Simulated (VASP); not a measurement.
Data:

```
GaP
1.0
    0.00000     2.71645     2.71645
    2.71645     0.00000     2.71645
    2.71645     2.71645     0.00000
Ga P
1 1
Direct
  0.00000   0.00000   0.00000
  0.25000   0.25000   0.25000
```

Level of theory: PBEsol GGA, VASP's PBE PAW potentials (set 64) (plane waves; VASP 6.6.1). Settings: 480 eV cut-off, 8×8×8 Γ-centred mesh, Gaussian smearing of 0.050 eV, potentials Ga_d P.

Each relaxation starts from this cell; other phases were not tried.

Question: The cell is relaxed at 10 GPa. What happens?

Answer: The volume per atom goes from 20.04 to 18.26 Å³ (-8.9 %), and the conventional cubic cell becomes a = b = c = 5.2661 Å, α = β = γ = 90.00°, space group F-43m. The gap on the mesh goes from 1.50 to 1.28 eV.

Question: The cell is relaxed at 15 GPa. What happens?

Answer: The volume per atom goes from 20.04 to 17.60 Å³ (-12.2 %), and the conventional cubic cell becomes a = 5.2022 Å, b = 5.2022 Å, c = 5.2022 Å, α = 90.00°, β = 90.00°, γ = 90.00°, space group F-43m. The gap on the mesh goes from 1.50 to 1.19 eV.

Failed runs are left out, and for metals the shear rows, which the mesh's noise covers.

The compound is GaP in the zinc blende structure.
